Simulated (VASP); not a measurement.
## SnS monolayer and its bilayer

Aim: relax SnS monolayer, place its levels against the vacuum, then find how two sheets stack and bind.

Method: optB86b-vdW; plane waves and PAW (Sn, S), in the first sound run; inputs show where later runs differ, in VASP 6.6.1.

Report form: the programs' logs are mostly left out.

**1. Starting point**

The cell holds 4 atoms: 2 Sn and 2 S. Its edges and angles: a = 4.300 Å, b = 4.060 Å, c = 22.000 Å, α = 90.0°, β = 90.0°, γ = 90.0°. Vacuum lies along c.

As a file:

```xyz
4
Lattice="4.3000 0.0000 0.0000 0.0000 4.0600 0.0000 0.0000 0.0000 22.0000" Properties=species:S:1:pos:R:3
Sn    0.5160    0.0000   12.4000
Sn    2.6660    2.0300    9.6000
S     2.1500    2.0300   12.2000
S     0.0000    0.0000    9.8000
```

**2. Relaxing the monolayer**

The sheet's cell relaxes in its plane with the atoms, while the vacuum is kept.

Input file INCAR:

```
SYSTEM = SnS
PREC = Normal
ENCUT = 350
EDIFF = 1E-06
NELM = 120
ISMEAR = 0
SIGMA = 0.03
LREAL = .FALSE.
ALGO = Normal
GGA = MK
AGGAC = 0
LUSE_VDW = .TRUE.
PARAM1 = 0.1234
PARAM2 = 1
LASPH = .TRUE.
NBANDS = 16
LORBIT = 11
LWAVE = .FALSE.
LCHARG = .FALSE.
KPAR = 4
IBRION = 2
NSW = 50
ISIF = 3
EDIFFG = -0.015
POTIM = 0.4
IDIPOL = 3
LDIPOL = .TRUE.
DIPOL = 0.5 0.5 0.5
LATTICE_CONSTRAINTS = .TRUE. .TRUE. .FALSE.
```

Input file POSCAR:

```
SnS
1.0
    4.3000000000      0.0000000000      0.0000000000
    0.0000000000      4.0600000000      0.0000000000
    0.0000000000      0.0000000000     22.0000000000
Sn S
2 2
Direct
    0.1200000000      0.0000000000      0.5636363636
    0.6200000000      0.5000000000      0.4363636364
    0.5000000000      0.5000000000      0.5545454545
    0.0000000000      0.0000000000      0.4454545455
```

Input file KPOINTS:

```
Automatic mesh
0
Gamma
7 8 1
0 0 0
```

PAW data sets: Sn and S (PBE family, release 64).

The run is started by

```bash
$ mpirun -np 4 vasp_std
```

It took 11 min on 4 MPI ranks of AMD EPYC 7R43, shared host; peak memory 1.9 GiB.

The gap is read on the k-mesh alone, so it is an upper bound where the band edges lie off the mesh. The PAW data sets were made with PBE, which is usual practice but a small mismatch for other functionals. The data set Sn keeps the semicore shell frozen, which is cheaper and a little less accurate. The run keeps the 4 symmetry operations of its start, so it cannot find a distortion of lower symmetry.

Step by step:

```
step  energy less that of the first step (eV)  largest force (eV/Å)  pressure (GPa)  volume (Å³)
   1                                   0.0000                0.7134            0.36       384.08
   2                                  -0.0668                0.3720           -0.23       395.20
   3                                  -0.0691                0.3177           -0.34       397.76
   4                                  -0.0938                0.2273           -0.22       393.48
   5                                  -0.1186                0.2242            0.08       384.16
   6                                  -0.1188                0.2428            0.11       383.26
   7                                  -0.1266                0.1550            0.04       381.65
   8                                  -0.1349                0.1140           -0.15       376.81
   9                                  -0.1401                0.1078           -0.04       372.32
  10                                  -0.1413                0.1104            0.04       369.14
  11                                  -0.1463                0.0644            0.00       369.73
  12                                  -0.1478                0.0155           -0.03       370.29
  13                                  -0.1478                0.0201           -0.03       370.23
  14                                  -0.1478                0.0179           -0.03       370.25
  15                                  -0.1479                0.0103            0.01       369.63
```

```
cell as run  before  after  change
      a (Å)   4.300  4.142  -3.7 %
      b (Å)   4.060  4.056  -0.1 %
```

The atoms that moved most (Å, along periodic axes as changes of fractional coordinates times the final cell, across vacuum about the mean position):

```
atom      dx     dy      dz  length
  S3   0.137  0.000  -0.102   0.171
  S4   0.137  0.000   0.102   0.171
 Sn1  -0.137  0.000   0.074   0.156
 Sn2  -0.137  0.000  -0.074   0.156
```

Final coordinates:

```
Sn S
1.0
     4.14213    0.00000    0.00000
     0.00000    4.05619    0.00000
     0.00000    0.00000   22.00000
Sn S
2 2
Cartesian
  0.3602 0.0000 12.4745
  2.4313 2.0281 9.5255
  2.2079 2.0281 12.0976
  0.1368 0.0000 9.9024
```

Numbers from this step:

| Item | Value |
| --- | --- |
| electronic cycles | 133 |
| electrons | 20 |
| free energy (TOTEN) | -9.415 eV |
| Fermi energy | -2.224 eV |
| metallic | no |
| dipole moment | 0, 0, 0 e·Å |
| gap on the k-mesh | 1.426 eV |
| least direct gap on the k-mesh | 1.426 eV |

The run ended after 15 ionic steps, 0.148 eV below its first step, once forces and stress met EDIFFG = -0.015.

**3. A second relaxation**

The plane waves were chosen for the start cell, so the relaxation is repeated from its end.

Changes to INCAR since step 2:

```diff
@@ -21,3 +21,3 @@
 IBRION = 2
-NSW = 50
+NSW = 30
 ISIF = 3
```

Input file POSCAR:

```
SnS
1.0
    4.1421318310      0.0000000000      0.0000000000
    0.0000000000      4.0561850646      0.0000000000
    0.0000000000      0.0000000000     22.0000000000
Sn S
2 2
Direct
    0.0869687100      0.0000000000      0.5670216501
    0.5869687100      0.5000000000      0.4329783499
    0.5330312900      0.5000000000      0.5498924463
    0.0330312900      0.0000000000      0.4501075537
```

KPOINTS is that of step 2.

The run is started by

```bash
$ mpirun -np 4 vasp_std
```

Run time: 76 s. Hardware: 4 MPI ranks; peak memory 1.8 GiB; 4.9 min of CPU time.

Little changed from the start: no atom moved by 0.005 Å and no cell edge by 0.1 %.

Numbers from this step:

```
electronic cycles : 20
Fermi energy      : -2.225 eV
```

The start already met the threshold, so nothing moved.

**4. Vacuum level and density of states**

A static run writes the electrostatic potential without exchange and correlation (LVHAR), which is flat in the vacuum and gives the level to count from. The dipole correction cancels the field that unlike faces would set up across the vacuum.

Input file INCAR:

```
SYSTEM = SnS
PREC = Normal
ENCUT = 350
EDIFF = 1E-06
NELM = 120
ISMEAR = 0
SIGMA = 0.03
LREAL = .FALSE.
ALGO = Fast
GGA = MK
AGGAC = 0
LUSE_VDW = .TRUE.
PARAM1 = 0.1234
PARAM2 = 1
LASPH = .TRUE.
NBANDS = 16
LORBIT = 11
LWAVE = .FALSE.
LCHARG = .TRUE.
IDIPOL = 3
LDIPOL = .TRUE.
DIPOL = 0.5 0.5 0.5
LVHAR = .TRUE.
LVACPOTAV = .TRUE.
NEDOS = 1500
LELF = .TRUE.
```

POSCAR is that of step 3.

KPOINTS is that of step 3.

Input file KPOINTS_OPT:

```
Line mode
14
Line-mode
Reciprocal
  0.00000000   0.00000000   0.00000000 GAMMA
 -0.50000000   0.00000000   0.00000000 X

 -0.50000000   0.00000000   0.00000000 X
 -0.50000000  -0.50000000   0.00000000 S

 -0.50000000  -0.50000000   0.00000000 S
  0.00000000  -0.50000000   0.00000000 Y

  0.00000000  -0.50000000   0.00000000 Y
  0.00000000   0.00000000   0.00000000 GAMMA

  0.00000000   0.00000000   0.00000000 GAMMA
 -0.50000000  -0.50000000   0.00000000 S
```

The run is started by

```bash
$ mpirun -np 4 vasp_std
```

Run time: 49 s. Hardware: 4 MPI ranks; peak memory 0.97 GiB; 3.2 min of CPU time.

This step gave:

* electronic cycles: 21
* Fermi energy: -2.238 eV
* least gap on mesh and path: 1.376 eV
* least direct gap on mesh and path: 1.426 eV
* vacuum levels: 2.368, 2.368 eV
* ionisation potentials of the upper and lower face: 4.683, 4.683 eV
* electron affinities of the upper and lower face: 3.307, 3.307 eV

The electronic bands at the labelled points (eV, zero at the valence-band top; v1 is the highest filled band, c1 the lowest empty one):

```
          point     v4     v3     v2     v1    c1    c2    c3    c4
              Γ  -3.15  -1.75  -1.73  -0.05  1.38  3.31  3.74  4.25
0.46 of the way  -2.57  -1.58  -0.64  -0.47  1.89  2.55  3.45  3.78
              X  -1.80  -1.80  -0.39  -0.39  1.94  1.94  2.83  2.83
0.46 of the way  -2.19  -2.19  -1.24  -1.24  2.55  2.55  3.81  3.81
              S  -3.30  -3.30  -1.62  -1.62  3.66  3.66  4.49  4.49
0.54 of the way  -2.21  -2.21  -1.31  -1.31  2.50  2.50  3.77  3.77
              Y  -1.78  -1.78  -0.48  -0.48  1.89  1.89  2.73  2.73
0.46 of the way  -2.47  -1.53  -0.55  -0.54  2.05  2.23  3.13  3.69
              Γ  -3.15  -1.75  -1.73  -0.05  1.38  3.31  3.74  4.25
0.46 of the way  -2.49  -1.52  -0.99  -0.32  2.06  2.76  2.78  4.03
              S  -3.30  -3.30  -1.62  -1.62  3.66  3.66  4.49  4.49
```

Of the projections kept (Sn, S), the largest for each band there; the rest of the weight can lie on other orbitals:

```
point      v4      v3       v2       v1       c1       c2       c3       c4
    Γ  S 0.66  S 0.77   S 0.77   S 0.63  Sn 0.90  Sn 0.52  Sn 0.91  Sn 0.94
    X  S 0.83  S 0.83  Sn 0.55  Sn 0.55  Sn 0.68  Sn 0.68  Sn 0.94  Sn 0.94
    S  S 0.58  S 0.58   S 0.52   S 0.52  Sn 0.81  Sn 0.81  Sn 0.53  Sn 0.53
    Y  S 0.85  S 0.85  Sn 0.59  Sn 0.59  Sn 0.70  Sn 0.70  Sn 0.93  Sn 0.93
    Γ  S 0.66  S 0.77   S 0.77   S 0.63  Sn 0.90  Sn 0.52  Sn 0.91  Sn 0.94
    S  S 0.58  S 0.58   S 0.52   S 0.52  Sn 0.81  Sn 0.81  Sn 0.53  Sn 0.53
```

Zero at the Fermi level. The planar average of the electrostatic potential by height:

```
height (Å)  planar average of the electrostatic potential (eV)
       0.0                                                4.61
       0.5                                                4.61
       1.0                                                4.61
       1.5                                                4.61
       2.0                                                4.61
       2.5                                                4.61
       3.0                                                4.61
       3.5                                                4.61
       4.0                                                4.61
       4.5                                                4.61
       5.0                                                4.61
       5.5                                                4.60
       6.0                                                4.60
       6.5                                                4.59
       7.0                                                4.56
       7.5                                                4.43
       8.0                                                3.97
       8.5                                                1.80
       9.0                                               -3.40
       9.5                                               -10.7
      10.0                                               -12.2
      10.5                                               -2.63
      11.0                                                2.29
      11.5                                               -2.63
      12.0                                               -12.2
      12.5                                               -10.7
      13.0                                               -3.40
      13.5                                                1.80
      14.0                                                3.97
      14.5                                                4.43
      15.0                                                4.56
      15.5                                                4.59
      16.0                                                4.60
      16.5                                                4.60
      17.0                                                4.61
      17.5                                                4.61
      18.0                                                4.61
      18.5                                                4.61
      19.0                                                4.61
      19.5                                                4.61
      20.0                                                4.61
      20.5                                                4.61
      21.0                                                4.61
      21.5                                                4.61
```

Density of states in the PAW spheres, an atom over height of the layer and energy from the Fermi level.

Ten even steps from '0' (0.00 states/eV) to '9' (1.03 states/eV), each cell a mean:
```
0000
0000
4554
4444
1111
3663
4884
2552
2442
4664
3443
1221
1111
1111
1001
0000
2112
4114
6116
9229
1001
0000
```
Columns: height of the layer (Å) from 9.5 to 12.5 (not evenly spaced); rows upwards: energy from the Fermi level (eV) from -7.9 to 0.5.

Valence density in the ca plane at fractional y = 0.000, with atoms of Sn and S within 0.2 Å of it. It is the smooth field of the valence electrons, not physical close to the nuclei.

Values in units of 1e-1 e/Å³, 6 rows by 16 columns, each cell a mean:
```
0.0 0.0 0.0 0.0 0.0 0.0 0.2 4.4 9.1 3.7 1.9 2.2 0.7 0.0 0.0 0.0
0.0 0.0 0.0 0.0 0.0 0.0 0.1 1.2 2.5 0.9 0.8 0.8 0.2 0.0 0.0 0.0
0.0 0.0 0.0 0.0 0.0 0.0 0.1 0.4 0.6 0.3 0.5 0.4 0.1 0.0 0.0 0.0
0.0 0.0 0.0 0.0 0.0 0.0 0.1 0.7 1.3 0.7 1.1 1.1 0.3 0.0 0.0 0.0
0.0 0.0 0.0 0.0 0.0 0.0 0.2 3.2 7.5 2.9 1.6 2.0 0.8 0.1 0.0 0.0
0.0 0.0 0.0 0.0 0.0 0.0 0.3 6.2 6.5 6.0 1.0 1.7 1.1 0.1 0.0 0.0
```
Columns run along c (16.0 Å, from fractional 0.08 to 0.81 of the cell), rows up along a (4.1 Å). Atoms in or near the plane, at fractional coordinates: Sn at (0.57, 0.09), S at (0.45, 0.03).

ELF in the ca plane at fractional y = 0.000, with atoms of Sn and S within 0.2 Å of it. It is the smooth field of the valence electrons, not physical close to the nuclei.

Ten even steps from '0' (0.00) to '9' (0.99), each cell a mean:
```
00000000000000000025787678657899999975220000
00000000000000000013688886434789988642000000
00000000000000000001356664111345543210000000
00000000000000000000112321000011000000000000
00000000000000000000000000000000000000000000
00000000010000000000000000000111100000000000
00000000000000000000134431012345543210000000
00000000000000000002578775335788887642000000
00000000000000000025788887557899999874210000
00000000000000000136887678778999999986330000
00000000000000000147885378778999999986430000
```
Columns run along c (16.0 Å, from fractional 0.08 to 0.81 of the cell), rows up along a (4.1 Å). Atoms in or near the plane, at fractional coordinates: Sn at (0.57, 0.09), S at (0.45, 0.03).

The map of layer states is cut here 0.5 eV above the Fermi level, so it leaves out the states above that.

The vacuum level lies 4.68 eV above the highest filled level at the upper face; both faces agree, as the slab has next to no dipole.

The program found no field-free point at its default tolerance, but its printed level agrees with the flat part of the planar average.

**5. The slab in a field, field -0.1**

A field across the slab, with the atoms held, gives the electronic response: the dipole changes linearly with the field, and the energy has a linear term from the slab's own dipole and a quadratic one from its polarisability.

Changes to INCAR since step 4:

```diff
@@ -18,3 +18,4 @@
 LWAVE = .FALSE.
-LCHARG = .TRUE.
+LCHARG = .FALSE.
+KPAR = 4
 IDIPOL = 3
@@ -22,5 +23,2 @@
 DIPOL = 0.5 0.5 0.5
-LVHAR = .TRUE.
-LVACPOTAV = .TRUE.
-NEDOS = 1500
-LELF = .TRUE.
+EFIELD = -0.1
```

POSCAR is that of step 4.

KPOINTS is that of step 4.

The run is started by

```bash
$ mpirun -np 4 vasp_std
```

Wall time 78 s (4 MPI ranks); peak memory 1.8 GiB; 5.1 min of CPU time.

This step gave:

- free energy (TOTEN): -9.418 eV
- Fermi energy: -2.223 eV
- dipole moment: 0, 0, -0.05119 e·Å
- gap on the k-mesh: 1.423 eV
- least direct gap on the k-mesh: 1.423 eV

VASP counts the dipole in electrons times Å, so a positive number points the physical dipole along −c. A positive EFIELD is likewise a physical field along −c.

Energy at zero smearing: -9.41754 eV.

**6. The slab in a field, field 0.1**

Changes to INCAR since step 5:

```diff
@@ -23,2 +23,2 @@
 DIPOL = 0.5 0.5 0.5
-EFIELD = -0.1
+EFIELD = 0.1
```

POSCAR is that of step 5.

KPOINTS is that of step 5.

The run is started by

```bash
$ mpirun -np 4 vasp_std
```

Elapsed: 78 s, on 4 MPI ranks; peak memory 1.8 GiB.

This step gave:

- dipole moment: 0, 0, 0.05119 e·Å

Energy at zero smearing: -9.41753 eV.

**7. With spin-orbit coupling**

This step: optB86b-vdW, spin-orbit coupling; plane waves and PAW (Sn, S) (VASP 6.6.1).

For heavy elements spin-orbit coupling shifts the highest filled levels.

Changes to INCAR since step 6:

```diff
@@ -15,4 +15,7 @@
 LASPH = .TRUE.
-NBANDS = 16
-LORBIT = 11
+LNONCOLLINEAR = .TRUE.
+MAGMOM = 0 0 0 0 0 0 0 0 0 0 0 0
+NBANDS = 32
+GGA_COMPAT = .FALSE.
+LSORBIT = .TRUE.
 LWAVE = .FALSE.
@@ -23,2 +26 @@
 DIPOL = 0.5 0.5 0.5
-EFIELD = 0.1
```

POSCAR is that of step 6.

KPOINTS is that of step 6.

KPOINTS_OPT is that of step 4.

The run is started by

```bash
$ mpirun -np 4 vasp_ncl
```

It took 4.9 min on 4 MPI ranks; peak memory 3.7 GiB.

This step gave:

- free energy (TOTEN): -9.463 eV
- Fermi energy: -2.225 eV
- least gap on mesh and path: 1.366 eV
- least direct gap on mesh and path: 1.416 eV
- dipole moment: 0, 0, 0 e·Å

On-site spin-orbit energy by atom:

```
atom  on-site spin-orbit energy (eV)
 Sn1                         -0.0464
 Sn2                         -0.0464
  S3                         -0.0022
  S4                         -0.0022
```

Electronic bands along the path, in eV, zero at the valence-band top; v1 is the highest filled band, c1 the lowest empty one:

```
          point     v4     v3     v2     v1    c1    c2    c3    c4
              Γ  -1.69  -1.69  -0.05  -0.05  1.37  1.37  3.25  3.25
0.46 of the way  -0.66  -0.66  -0.46  -0.46  1.86  1.86  2.54  2.54
              X  -0.39  -0.39  -0.39  -0.39  1.91  1.91  1.91  1.91
0.46 of the way  -1.28  -1.28  -1.19  -1.19  2.44  2.44  2.62  2.62
              S  -1.63  -1.63  -1.60  -1.60  3.59  3.59  3.68  3.68
0.54 of the way  -1.36  -1.32  -1.30  -1.25  2.38  2.44  2.56  2.57
              Y  -0.50  -0.50  -0.46  -0.46  1.81  1.81  1.91  1.91
0.46 of the way  -0.63  -0.56  -0.50  -0.49  1.97  1.97  2.24  2.29
              Γ  -1.69  -1.69  -0.05  -0.05  1.37  1.37  3.25  3.25
0.46 of the way  -1.00  -0.99  -0.33  -0.32  2.02  2.05  2.67  2.69
              S  -1.63  -1.63  -1.60  -1.60  3.59  3.59  3.68  3.68
```

The path shows an indirect gap of 1.37 eV (valence top between Γ and X, conduction bottom at Γ). The least direct gap is 1.42 eV.

**8. A rigid stacking**

This step: optB86b-vdW; plane waves and PAW (Sn, S) (VASP 6.6.1).

System of this step: bilayer of SnS monolayer. The cell holds 8 atoms: 4 Sn and 4 S. Its edges and angles: a = 4.142 Å, b = 4.056 Å, c = 25.998 Å, α = 90.0°, β = 90.0°, γ = 90.0°. upper sheet same orientation, shifted by (0.00, 0.00). Vacuum lies along c.

Two rigid sheets are set at a typed distance in several high-symmetry stackings, to find where to start. The upper sheet is shifted or turned in the plane and never flipped over.

Input file INCAR:

```
SYSTEM = SnS
PREC = Normal
ENCUT = 350
EDIFF = 1E-05
NELM = 120
ISMEAR = 0
SIGMA = 0.03
LREAL = .FALSE.
ALGO = Fast
GGA = MK
AGGAC = 0
LUSE_VDW = .TRUE.
PARAM1 = 0.1234
PARAM2 = 1
LASPH = .TRUE.
NBANDS = 28
LORBIT = 11
LWAVE = .FALSE.
LCHARG = .FALSE.
KPAR = 4
IDIPOL = 3
LDIPOL = .TRUE.
DIPOL = 0.5 0.5 0.5
```

Input file POSCAR:

```
SnS
1.0
    4.1421318310      0.0000000000      0.0000000000
    0.0000000000      4.0561850646      0.0000000000
    0.0000000000      0.0000000000     25.9979052088
Sn S
4 4
Direct
    0.0869687100      0.0000000000      0.4403798100
    0.5869687100      0.5000000000      0.3269494200
    0.0869687100      0.0000000000      0.6730505800
    0.5869687100      0.5000000000      0.5596201900
    0.5330312900      0.5000000000      0.4258847000
    0.0330312900      0.0000000000      0.3414445300
    0.5330312900      0.5000000000      0.6585554700
    0.0330312900      0.0000000000      0.5741153000
```

KPOINTS is that of step 7.

The run is started by

```bash
$ mpirun -np 4 vasp_std
```

It took 76 s on 4 MPI ranks; peak memory 2.1 GiB; 5 min of CPU time.

This step gave:

```
electronic cycles              : 16
electrons                      : 40
free energy (TOTEN)            : -19.24 eV
Fermi energy                   : -0.3112 eV
gap on the k-mesh              : 0.8129 eV
least direct gap on the k-mesh : 0.8129 eV
```

Force by atom:

```
atom  x (eV/Å)  y (eV/Å)  z (eV/Å)   size
 Sn1    -0.036     0.000     0.042  0.055
 Sn2     0.012     0.000    -0.085  0.086
 Sn3     0.012     0.000     0.085  0.086
 Sn4    -0.036     0.000    -0.042  0.055
  S5     0.029     0.000     0.070  0.075
  S6    -0.005     0.000    -0.114  0.114
  S7    -0.005     0.000     0.114  0.114
  S8     0.029     0.000    -0.070  0.075
```

Energy at zero smearing: -19.23992 eV.

**9. A rigid stacking**

INCAR is that of step 8.

Input file POSCAR:

```
SnS
1.0
    4.1421318310      0.0000000000      0.0000000000
    0.0000000000      4.0561850646      0.0000000000
    0.0000000000      0.0000000000     25.9979052088
Sn S
4 4
Direct
    0.0869687100      0.0000000000      0.4403798100
    0.5869687100      0.5000000000      0.3269494200
    0.5869687100      0.0000000000      0.6730505800
    0.0869687100      0.5000000000      0.5596201900
    0.5330312900      0.5000000000      0.4258847000
    0.0330312900      0.0000000000      0.3414445300
    0.0330312900      0.5000000000      0.6585554700
    0.5330312900      0.0000000000      0.5741153000
```

KPOINTS is that of step 8.

The run is started by

```bash
$ mpirun -np 4 vasp_std
```

Elapsed: 88 s, on 4 MPI ranks; peak memory 2.1 GiB.

Energy at zero smearing: -19.35981 eV.

(Part 1 of 2 ends here.)

[Lines on the potential files, build, host, timing and source positions are cut from VASP's logs without a mark.]

[Logs are printed without paths, hosts, clocks, repeated set-up lines and the standing remarks that a program may print on its own settings, such as how far it seeks lower states.]

[Hosts, paths, dates, database ids (printed as entryN), source tags and the programs' standing remarks are cut or masked in the printed files.]

[Runs that stopped without an error message from VASP are left out.]

[In band tables of VASP the shares of atoms and orbitals are scaled to a sum of 1 inside the atoms' spheres.]
